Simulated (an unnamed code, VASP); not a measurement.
# Ta (Ta(100) film of 4 layers): VASP beside the unnamed code

One calculation is typed for both programs; each brings its own data sets. How far apart do they land? The cell is taken from a series of runs on this material, whose earlier steps may have relaxed, scaled, displaced or heated it; both programs get it as it stands.

Program: the unnamed code. Level of theory: plane waves, with VASP 6.6.1 beside it; LDA. Results are calculated unless marked as measured.

### Step 1. The starting structure

The cell holds 4 atoms: 4 Ta. Its edges and angles: a = 3.086 Å, b = 3.086 Å, c = 33.730 Å, α = 90.0°, β = 90.0°, γ = 90.0°. It derives from Ta. Vacuum lies along c.

Structure file:

```cif
data_structure
_symmetry_space_group_name_H-M 'P 1'
_symmetry_Int_Tables_number 1
_cell_length_a 3.0859
_cell_length_b 3.0859
_cell_length_c 33.7300
_cell_angle_alpha 90.000
_cell_angle_beta 90.000
_cell_angle_gamma 90.000
_cell_volume 321.20
loop_
_atom_site_label
_atom_site_type_symbol
_atom_site_fract_x
_atom_site_fract_y
_atom_site_fract_z
_atom_site_occupancy
Ta1 Ta 0.00000 0.00000 0.16100 1
Ta2 Ta 0.50000 0.50000 0.21117 1
Ta3 Ta 0.00000 0.00000 0.26214 1
Ta4 Ta 0.50000 0.50000 0.31232 1
```

### Step 2. VASP: zone-centre phonons, LDA

Second derivatives magnify differences that forces hide, and they need a tight electronic threshold.

Lines of VASP's logs that name or quote its potential files are left out.

The input, INCAR:

```
SYSTEM = Ta
PREC = Accurate
ENCUT = 500
EDIFF = 1E-08
NELM = 120
ISMEAR = 1
SIGMA = 0.2
LREAL = .FALSE.
ALGO = Normal
GGA = PW92
NBANDS = 28
LASPH = .TRUE.
LORBIT = 11
LWAVE = .FALSE.
LCHARG = .FALSE.
ISIF = 2
IBRION = 8
GGA_COMPAT = .FALSE.
NELMDL = -8
KPAR = 2
```

The input, POSCAR:

```
Ta
1.0
    3.0858718258      0.0000000000      0.0000000000
    0.0000000000      3.0858718258      0.0000000000
    0.0000000000      0.0000000000     33.7300001040
Ta
4
Direct
    0.0000000000      0.0000000000      0.1609998188
    0.5000000000      0.5000000000      0.2111725911
    0.0000000000      0.0000000000      0.2621449290
    0.5000000000      0.5000000000      0.3123177013
```

The input, KPOINTS:

```
Automatic mesh
0
Gamma
6 6 1
0 0 0
```

The projector-augmented-wave data sets are Ta_pv (LDA family, release 64).

Launch:

```
$ mpirun -np 2 vasp_std
```

Numbers of over 12 decimals in the logs are rounded to 6 here.

The log of the run:

```text
[banner, memory and clock lines left out]
running    2 mpi-ranks, on    1 nodes
 distrk:  each k-point on    1 cores,    2 groups
 distr:  one band on    1 cores,    1 groups

 POSCAR found type information on POSCAR Ta
 POSCAR found :  1 types and       4 ions
|                                                                             |
|               ----> ADVICE to this user running VASP <----                  |
|                                                                             |
|     You enforced a specific xc type in the INCAR file but a different       |
|     [... a line on the potential file left out ...]
|     I HOPE YOU KNOW WHAT YOU ARE DOING!                                     |
|                                                                             |

 LDA part: xc-table for (Slater(with rela. corr.)+PW92), standard interpolation
 POSCAR, INCAR and KPOINTS ok, starting setup
 FFT: planning ... GRIDC
 FFT: planning ... GRID_SOFT
 FFT: planning ... GRID
 WAVECAR not read
 entering main loop
       N       E                     dE             d eps       ncg     rms          rms(c)
DAV:   1     0.284358967784E+03    0.28436E+03   -0.23875E+04   784   0.122E+03
DAV:   2    -0.363393072290E+02   -0.32070E+03   -0.31521E+03   716   0.303E+02
DAV:   3    -0.521528082777E+02   -0.15814E+02   -0.15294E+02   636   0.601E+01
DAV:   4    -0.529683765926E+02   -0.81557E+00   -0.79086E+00   804   0.111E+01
DAV:   5    -0.529909559142E+02   -0.22579E-01   -0.22483E-01   844   0.167E+00
DAV:   6    -0.529913513993E+02   -0.39549E-03   -0.39500E-03   804   0.222E-01
DAV:   7    -0.529913671828E+02   -0.15784E-04   -0.15779E-04   840   0.371E-02
DAV:   8    -0.529913675854E+02   -0.40261E-06   -0.40277E-06   804   0.576E-03    0.285E+01
DAV:   9    -0.530328265297E+02   -0.41459E-01   -0.88845E+01   732   0.491E+01    0.152E+01
DAV:  10    -0.569326459991E+02   -0.38998E+01   -0.15173E+02   732   0.425E+01    0.151E+01
DAV:  11    -0.476800064278E+02    0.92526E+01   -0.35492E+01   708   0.226E+01    0.415E+00
DAV:  12    -0.472730201322E+02    0.40699E+00   -0.38885E+00   764   0.110E+01    0.147E+00
DAV:  13    -0.473020440062E+02   -0.29024E-01   -0.23135E-01   732   0.293E+00    0.146E+00
DAV:  14    -0.472688025622E+02    0.33241E-01   -0.38946E-02   692   0.809E-01    0.805E-01
[...]
DAV:  28    -0.472543471963E+02   -0.17678E-06   -0.17833E-08   444   0.653E-04    0.138E-04
DAV:  29    -0.472543474280E+02   -0.23176E-06   -0.13053E-08   408   0.475E-04    0.314E-04
DAV:  30    -0.472543475315E+02   -0.10347E-06   -0.66902E-09   380   0.360E-04    0.440E-05
DAV:  31    -0.472543475839E+02   -0.52353E-07   -0.52105E-09   376   0.276E-04    0.166E-04
DAV:  32    -0.472543476505E+02   -0.66652E-07   -0.35549E-09   368   0.376E-04    0.831E-05
DAV:  33    -0.472543476811E+02   -0.30593E-07   -0.82328E-10   344   0.915E-05    0.440E-05
DAV:  34    -0.472543476996E+02   -0.18465E-07   -0.32038E-10   340   0.555E-05    0.335E-05
DAV:  35    -0.472543477058E+02   -0.61855E-08    0.92879E-11   316   0.724E-05
   1 F= -.47254348E+02 E0= -.47259432E+02  d E =0.152529E-01
 Linear response reoptimize wavefunctions to high precision
DAV:   1    -0.472543477091E+02   -0.32942E-08    0.14084E-10   324   0.354E-05
DAV:   2    -0.472543477089E+02    0.18190E-09    0.20412E-10   308   0.183E-05
DAV:   3    -0.472543477088E+02    0.94587E-10    0.20001E-10   304   0.888E-06
 Linear response DOF=           4
 Linear response progress:
  Degree of freedom:   1/  4
       N       E                     dE             d eps       ncg     rms          rms(c)
RMM:   1    -0.135567028766E+00   -0.13557E+00    0.13206E+01   953   0.207E+01
RMM:   2    -0.167264567275E+00   -0.31698E-01   -0.40661E-02  1379   0.126E+00    0.135E-01
RMM:   3    -0.166825134526E+00    0.43943E-03   -0.60841E-03  1516   0.290E-01    0.688E-02
RMM:   4    -0.166440781667E+00    0.38435E-03   -0.10789E-03  1740   0.120E-01    0.360E-02
RMM:   5    -0.166466164025E+00   -0.25382E-04   -0.34807E-04  1720   0.524E-02    0.450E-02
RMM:   6    -0.166270561396E+00    0.19560E-03   -0.13226E-04  1642   0.354E-02    0.895E-03
RMM:   7    -0.166234777625E+00    0.35784E-04   -0.16147E-05  1770   0.132E-02    0.365E-03
RMM:   8    -0.166231849726E+00    0.29279E-05   -0.42911E-06  1659   0.574E-03    0.208E-03
RMM:   9    -0.166228270544E+00    0.35792E-05   -0.10139E-05  1702   0.329E-03    0.899E-04
RMM:  10    -0.166228513041E+00   -0.24250E-06   -0.49749E-06  1736   0.192E-03    0.487E-04
RMM:  11    -0.166228579645E+00   -0.66603E-07   -0.34676E-06  1726   0.104E-03    0.192E-04
RMM:  12    -0.166229119027E+00   -0.53938E-06   -0.15901E-06  1769   0.632E-04    0.894E-05
RMM:  13    -0.166229150045E+00   -0.31018E-07   -0.16376E-06  1709   0.349E-04    0.353E-05
RMM:  14    -0.166229164250E+00   -0.14205E-07   -0.10037E-06  1891   0.225E-04    0.226E-05
RMM:  15    -0.166229190839E+00   -0.26589E-07   -0.87988E-07  1747   0.156E-04    0.118E-05
RMM:  16    -0.166229202984E+00   -0.12145E-07   -0.58021E-07  1855   0.117E-04    0.507E-06
RMM:  17    -0.166229196731E+00    0.62528E-08   -0.50255E-07  1903   0.852E-05    0.508E-06
RMM:  18    -0.166229186148E+00    0.10584E-07   -0.36719E-07  1776   0.663E-05    0.266E-06
RMM:  19    -0.166229177990E+00    0.81573E-08   -0.30735E-07  1819   0.529E-05    0.211E-06
[...]
N       E                     dE             d eps       ncg     rms          rms(c)
RMM:   1    -0.210982165001E+00   -0.21098E+00    0.14150E+01   606   0.213E+01
RMM:   2    -0.246890406462E+00   -0.35908E-01   -0.49393E-02   843   0.135E+00    0.279E-01
RMM:   3    -0.249017540187E+00   -0.21271E-02   -0.13913E-02   999   0.387E-01    0.242E-01
RMM:   4    -0.247770822977E+00    0.12467E-02   -0.80739E-03   996   0.251E-01    0.210E-01
RMM:   5    -0.246314058657E+00    0.14568E-02   -0.31045E-03  1012   0.186E-01    0.120E-01
RMM:   6    -0.246237795413E+00    0.76263E-04   -0.21856E-03  1015   0.127E-01    0.452E-02
RMM:   7    -0.246027705809E+00    0.21009E-03   -0.20356E-04   956   0.524E-02    0.134E-02
RMM:   8    -0.245974381098E+00    0.53325E-04   -0.29850E-05  1020   0.227E-02    0.687E-03
RMM:   9    -0.245983554291E+00   -0.91732E-05   -0.61626E-06   999   0.936E-03    0.285E-03
RMM:  10    -0.245986529748E+00   -0.29755E-05    0.40952E-06  1133   0.437E-03    0.107E-03
RMM:  11    -0.245987655420E+00   -0.11257E-05    0.10628E-06  1073   0.224E-03    0.404E-04
RMM:  12    -0.245987223291E+00    0.43213E-06    0.50975E-07  1012   0.117E-03    0.200E-04
RMM:  13    -0.245987668029E+00   -0.44474E-06    0.43772E-07  1058   0.704E-04    0.126E-04
RMM:  14    -0.245987797292E+00   -0.12926E-06    0.40664E-07   988   0.584E-04    0.137E-04
RMM:  15    -0.245988087016E+00   -0.28972E-06    0.15832E-07  1014   0.342E-04    0.651E-05
RMM:  16    -0.245988111583E+00   -0.24566E-07    0.12788E-07  1026   0.285E-04    0.478E-05
RMM:  17    -0.245988216835E+00   -0.10525E-06   -0.67189E-08  1058   0.180E-04    0.314E-05
RMM:  18    -0.245988289247E+00   -0.72412E-07    0.81276E-08  1004   0.126E-04    0.129E-05
RMM:  19    -0.245988301564E+00   -0.12316E-07    0.61711E-08  1085   0.988E-05    0.913E-06
RMM:  20    -0.245988288458E+00    0.13106E-07    0.14241E-08  1023   0.711E-05    0.413E-06
RMM:  21    -0.245988279168E+00    0.92897E-08    0.12357E-08  1022   0.540E-05    0.378E-06
 first order change of Fermi-energy  -0.11903E+00
 force on displaced ion       1 direction 3 :  -0.000   0.000  -7.871
 Linear response progress:
  Degree of freedom:   3/  4
       N       E                     dE             d eps       ncg     rms          rms(c)
RMM:   1    -0.138388383434E+00   -0.13839E+00    0.12330E+01   973   0.197E+01
RMM:   2    -0.169901987422E+00   -0.31514E-01   -0.42871E-02  1441   0.122E+00    0.125E-01
RMM:   3    -0.170071866583E+00   -0.16988E-03   -0.90987E-03  1606   0.322E-01    0.678E-02
RMM:   4    -0.169997528601E+00    0.74338E-04   -0.13854E-03  1778   0.121E-01    0.486E-02
RMM:   5    -0.169927715720E+00    0.69813E-04   -0.31188E-04  1694   0.571E-02    0.356E-02
RMM:   6    -0.169784256460E+00    0.14346E-03   -0.51534E-05  1611   0.269E-02    0.819E-03
RMM:   7    -0.169748255576E+00    0.36001E-04   -0.20875E-05  1838   0.113E-02    0.233E-03
RMM:   8    -0.169742739662E+00    0.55159E-05   -0.12891E-05  1759   0.430E-03    0.126E-03
RMM:   9    -0.169742033356E+00    0.70631E-06   -0.11640E-05  1721   0.278E-03    0.585E-04
RMM:  10    -0.169742060815E+00   -0.27459E-07   -0.54274E-06  1754   0.146E-03    0.179E-04
RMM:  11    -0.169742635236E+00   -0.57442E-06   -0.66632E-06  1948   0.857E-04    0.928E-05
RMM:  12    -0.169742753901E+00   -0.11867E-06   -0.49893E-06  1877   0.524E-04    0.555E-05
RMM:  13    -0.169742687273E+00    0.66628E-07   -0.39653E-06  1865   0.393E-04    0.664E-05
RMM:  14    -0.169742805530E+00   -0.11826E-06   -0.23655E-06  1657   0.266E-04    0.101E-04
RMM:  15    -0.169742712850E+00    0.92680E-07   -0.13094E-06  1677   0.204E-04    0.994E-05
RMM:  16    -0.169742629933E+00    0.82917E-07   -0.11274E-06  1667   0.164E-04    0.838E-05
RMM:  17    -0.169742511906E+00    0.11803E-06   -0.96368E-07  1882   0.143E-04    0.605E-05
RMM:  18    -0.169742523047E+00   -0.11140E-07   -0.76839E-07  1790   0.959E-05    0.590E-05
RMM:  19    -0.169742521800E+00    0.12470E-08   -0.68846E-07  1891   0.801E-05    0.550E-05
RMM:  20    -0.169742508791E+00    0.13008E-07   -0.55810E-07  1941   0.745E-05    0.426E-05
RMM:  21    -0.169742502152E+00    0.66387E-08   -0.52090E-07  2185   0.812E-05    0.148E-05
RMM:  22    -0.169742511614E+00   -0.94618E-08   -0.43282E-07  1813   0.475E-05    0.143E-05
RMM:  23    -0.169742513915E+00   -0.23010E-08   -0.39948E-07  1897   0.401E-05    0.165E-05
RMM:  24    -0.169742519540E+00   -0.56246E-08   -0.18076E-07  1765   0.296E-05    0.167E-05
 first order change of Fermi-energy   0.28147E-02
 force on displaced ion       2 direction 1 :  -7.921   0.000  -0.026
 Linear response progress:
  Degree of freedom:   4/  4
       N       E                     dE             d eps       ncg     rms          rms(c)
RMM:   1    -0.214866049171E+00   -0.21487E+00    0.12836E+01   608   0.203E+01
RMM:   2    -0.250506042673E+00   -0.35640E-01   -0.45004E-02   902   0.128E+00    0.292E-01
RMM:   3    -0.257042447377E+00   -0.65364E-02   -0.21079E-02   992   0.410E-01    0.367E-01
RMM:   4    -0.250396733756E+00    0.66457E-02   -0.15628E-02  1029   0.331E-01    0.192E-01
RMM:   5    -0.249522997608E+00    0.87374E-03   -0.41584E-03  1016   0.189E-01    0.128E-01
RMM:   6    -0.249152189971E+00    0.37081E-03   -0.26225E-03   980   0.145E-01    0.386E-02
RMM:   7    -0.249042336950E+00    0.10985E-03   -0.16926E-04   968   0.514E-02    0.137E-02
RMM:   8    -0.248996120710E+00    0.46216E-04   -0.34748E-05  1025   0.238E-02    0.538E-03
RMM:   9    -0.248997881528E+00   -0.17608E-05   -0.23685E-05  1020   0.846E-03    0.247E-03
RMM:  10    -0.248998897919E+00   -0.10164E-05   -0.18411E-06  1078   0.476E-03    0.852E-04
RMM:  11    -0.248996498500E+00    0.23994E-05    0.89574E-07  1015   0.200E-03    0.395E-04
RMM:  12    -0.248995938740E+00    0.55976E-06   -0.14532E-06  1107   0.112E-03    0.237E-04
RMM:  13    -0.248995945402E+00   -0.66619E-08    0.10798E-07   989   0.618E-04    0.153E-04
RMM:  14    -0.248996200818E+00   -0.25542E-06   -0.22382E-07  1012   0.458E-04    0.103E-04
RMM:  15    -0.248995991236E+00    0.20958E-06   -0.77717E-08  1013   0.296E-04    0.488E-05
RMM:  16    -0.248995915504E+00    0.75732E-07    0.28297E-08  1088   0.203E-04    0.296E-05
RMM:  17    -0.248995926647E+00   -0.11143E-07   -0.66134E-08  1024   0.128E-04    0.180E-05
RMM:  18    -0.248995929670E+00   -0.30228E-08   -0.83473E-09  1061   0.111E-04    0.108E-05
 first order change of Fermi-energy   0.35610E-01
 force on displaced ion       2 direction 3 :  -0.000  -0.000 -17.183
 Linear response finished
```

[end of part 1 of 3]

[Lines on the potential files, build, host, timing and source positions are cut from VASP's logs without a mark.]

[Logs are printed without paths, hosts, clocks, repeated set-up lines and the standing remarks that a program may print on its own settings, such as how far it seeks lower states.]

[Hosts, paths, dates, database ids (printed as entryN), source tags and the programs' standing remarks are cut or masked in the printed files.]

[VASP runs that did not converge can be left out without a line of their own.]
